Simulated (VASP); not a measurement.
Consider the following.

```xyz
2
Lattice="0.0000 2.4590 2.4590 2.4590 0.0000 2.4590 2.4590 2.4590 0.0000" Properties=species:S:1:pos:R:3 pbc="T T T"
Eu     0.0000     0.0000     0.0000
O      2.4590     2.4590     2.4590
```

Computed with r2SCAN+rVV10, VASP's PBE PAW potentials (set 64) (plane waves; VASP 6.6.1). Run with 520 eV cut-off, 10×10×10 Γ-centred mesh, tetrahedra with Blöchl corrections, potentials Eu_2 O.

The 4f electrons are frozen in the core of the lanthanide potential, so 4f levels, which can set the real gap, and their magnetism are missing.

Task: Predict the energy per atom (σ→0), band gap (over mesh and band path) with the smallest direct gap where there is one.

Result: 
```json
{
 "band gap (over mesh and band path)": "3.06 eV",
 "smallest direct gap (over mesh and band path)": "3.06 eV",
 "energy per atom (σ→0)": "-19925 meV/atom"
}
```

The absolute energy has meaning only against runs of the same code, potentials and settings.

The structure comes from a measured EuO entry (Fm-3m) of the Crystallography Open Database, whose conditions weren't checked. It was relaxed first, which changed the volume by -13 %.
